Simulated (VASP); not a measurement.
All values below come from AM05 GGA, VASP's PBE PAW potentials (set 64) (plane waves; VASP).

VASP ran on this input.

### INCAR
```
PREC = Normal
SIGMA = 0.01   ! width (eV)
LCHARG = .False.
ALGO = All
SYSTEM = Be atom
ISPIN = 2   ! spin-polarised
LREAL = .False.   ! projection in real space or not
MAGMOM = 0
ENCUT = 520   ! plane-wave cut-off (eV)
ISMEAR = 0   ! Gaussian
LORBIT = 10
NUPDOWN = 0
ISYM = 0
LWAVE = .False.
GGA = AM
NELM = 200
EDIFF = 1E-6   ! SCF stop (eV)
LASPH = .True.   ! aspherical one-centre terms
```

**KPOINTS**
```
Automatic mesh
0
Gamma
1 1 1
0 0 0
```

File POSCAR:
```
Be atom
1
   12.0000000000     0.0000000000     0.0000000000
    0.0000000000    12.5000000000     0.0000000000
    0.0000000000     0.0000000000    13.0000000000
Be
1
Direct
  0.0000000000   0.0000000000   0.0000000000
```

POTCAR, in this order: Be (PBE.64 set). Program: vasp_gam. Read from the step before: WAVECAR.

The run wrote:

File OUTCAR:
```
 ion  position               nearest neighbor table
   1  0.000  0.000  0.000-
 Subroutine IBZKPT returns following result:
 Found      1 irreducible k-points:

 Following reciprocal coordinates:
            Coordinates               Weight
  0.000000  0.000000  0.000000      1.000000
   k-points           NKPTS =      1   k-points in BZ     NKDIM =      1   number of bands    NBANDS=      5
   number of dos      NEDOS =    301   number of ions     NIONS =      1
   total plane-waves  NPLWV = 392000
   dimension x,y,z NGX =    70 NGY =   70 NGZ =   80
   dimension x,y,z NGXF=   140 NGYF=  140 NGZF=  160
   ions per type =               1
   PREC   = normal    normal or accurate (medium, high low for compatibility)
   ISTART =      1    job   : 0-new  1-cont  2-samecut
   ICHARG =      0    charge: 1-file 2-atom 10-const
   ISPIN  =      2    spin polarized calculation?
   LNONCOLLINEAR =      F non collinear calculations
   LSORBIT =      F    spin-orbit coupling
   INIWAV =      1    electr: 0-lowe 1-rand  2-diag
   ENCUT  =  520.0 eV  38.22 Ry    6.18 a.u.  22.31 23.24 24.17*2*pi/ulx,y,z
   NELM   =    200;   NELMIN=  2; NELMDL=  0     # of ELM steps
   EDIFF  = 0.1E-05   stopping-criterion for ELM
   LREAL  =      F    real-space projection
   NLSPLINE    = F    spline interpolate recip. space projectors
   LMAXMIX     =    2 max onsite mixed and CHGCAR
   VOSKOWN=      0    Vosko Wilk Nusair interpolation
   EDIFFG = 0.1E-04   stopping-criterion for IOM
   NSW    =      0    number of steps for IOM
   NBLOCK =      1;   KBLOCK =      1    inner block; outer block
   IBRION =     -1    ionic relax: 0-MD 1-quasi-New 2-CG
   NFREE  =      0    steps in history (QN), initial steepest desc. (CG)
   ISIF   =      2    stress and relaxation
   ISYM   =      0    0-nonsym 1-usesym 2-fastsym
   TEIN   =    0.0    initial temperature
   TEBEG  =    0.0;   TEEND  =   0.0 temperature during run
   SMASS  =  -3.00    Nose mass-parameter (am)
   PSTRESS=    0.0 pullay stress
   NELECT =       2.0000    total number of electrons
   EFERMI =   0.00;   METHOD = LEGACY
   ISMEAR =     0;   SIGMA  =   0.01  broadening in eV -4-tet -1-fermi 0-gaus
   IALGO  =     58    algorithm
   LDIAG  =      T    sub-space diagonalisation (order eigenvalues)
   IMIX   =      4    mixing-type and parameters
     AMIX     =   0.40;   BMIX     =  1.00
     AMIX_MAG =   1.60;   BMIX_MAG =  1.00
     AMIN     =   0.10
   GGA     = AM    functional components
   VOSKOWN =     0    Vosko Wilk Nusair interpolation
   LHFCALC =     F    Hartree Fock is set to
   LHFONE  =     F    Hartree Fock one center treatment
   AEXX    =    0.0000 exact exchange contribution
   IVDW    =     0    specifies the selected vdW correction
   LEPSILON=     F    determine dielectric tensor
   LRPA    =     F    only Hartree local field effects (RPA)
  energy-cutoff  :      520.00
  volume of cell :     1950.00
      direct lattice vectors                 reciprocal lattice vectors
    12.000000000  0.000000000  0.000000000     0.083333333  0.000000000  0.000000000
     0.000000000 12.500000000  0.000000000     0.000000000  0.080000000  0.000000000
     0.000000000  0.000000000 13.000000000     0.000000000  0.000000000  0.076923077
 k-point     1 :   0.0000 0.0000 0.0000  plane waves:   26244
 maximum number of plane-waves:     26244
```

OSZICAR:
```
       N       E                     dE             d eps       ncg     rms           ort
SDA:   1    -0.793279004396E-01   -0.79328E-01    0.00000E+00     5   0.101E-01   0.000E+00
CGA:   2    -0.830863726760E-01   -0.37585E-02   -0.37501E-02     5   0.388E-03   0.492E-04
CGA:   3    -0.832309159081E-01   -0.14454E-03   -0.14525E-03     5   0.286E-04  -0.458E-05
CGA:   4    -0.832415924016E-01   -0.10676E-04   -0.10878E-04     5   0.312E-05  -0.133E-05
CGA:   5    -0.832429034799E-01   -0.13111E-05   -0.13682E-05     5   0.624E-06  -0.270E-06
CGA:   6    -0.832431557159E-01   -0.25224E-06   -0.24732E-06     5   0.733E-07   0.293E-07
   1 F= -.83243156E-01 E0= -.83243156E-01  d E =-.627467E-12  mag=     0.0000
```

**OUTCAR**
```
------------------------ aborting loop because EDIFF is reached ----------------------------------------
  FORCE on cell =-STRESS in cart. coord.  units (eV):
  Direction    XX          YY          ZZ          XY          YZ          ZX
  --------------------------------------------------------------------------------------
  Total       -0.0008421     -0.0004080     -0.0002646      0.0000000     -0.0000000     -0.0000000
  in kB       -0.0006919     -0.0003352     -0.0002174      0.0000000     -0.0000000     -0.0000000
  external PRESSURE =      -0.0004148 kB  Pullay stress =       0.0000000 kB
  volume of cell :     1950.00
      direct lattice vectors                 reciprocal lattice vectors
    12.000000000  0.000000000  0.000000000     0.083333333  0.000000000  0.000000000
     0.000000000 12.500000000  0.000000000     0.000000000  0.080000000  0.000000000
     0.000000000  0.000000000 13.000000000     0.000000000  0.000000000  0.076923077
 POSITION                                       TOTAL-FORCE (eV/Angst)
 -----------------------------------------------------------------------------------
      0.00000      0.00000      0.00000        -0.000000      0.000000      0.000000
 -----------------------------------------------------------------------------------
    total drift:                               -0.000000      0.000000      0.000000
  FREE ENERGIE OF THE ION-ELECTRON SYSTEM (eV)
  ---------------------------------------------------
  free  energy   TOTEN  =        -0.0832431557 eV

  energy  without entropy=       -0.0832431557  energy(sigma->0) =       -0.08324316

 total charge

# of ion       s       p       d       tot
------------------------------------------
    1        0.662   0.000   0.000   0.662

 magnetization (x)

# of ion       s       p       d       tot
------------------------------------------
    1        0.000   0.000   0.000   0.000
```
(Selected blocks of OUTCAR.)

OUTCAR:
```
 val. band max:       -5.4560944851   @ k =   0.0000   0.0000   0.0000

 cond. band min:      -1.8885405623   @ k =   0.0000   0.0000   0.0000


 Fermi energy:        -5.4090629731

 spin component 1

 k-point     1 :       0.0000    0.0000    0.0000
  band No.  band energies     occupation
      1      -5.4561      1.00000
      2      -1.8885      0.00000
      3      -1.8878      0.00000
      4      -1.8868      0.00000
      5      -0.2073      0.00000

 Fermi energy:        -5.4090629731

 spin component 2

 k-point     1 :       0.0000    0.0000    0.0000
  band No.  band energies     occupation
      1      -5.4561      1.00000
      2      -1.8885      0.00000
      3      -1.8878      0.00000
      4      -1.8868      0.00000
      5      -0.2073      0.00000
```

The atom is in its closed-shell 2s² ground state, with no moment.

The cell is a free atom in a box.
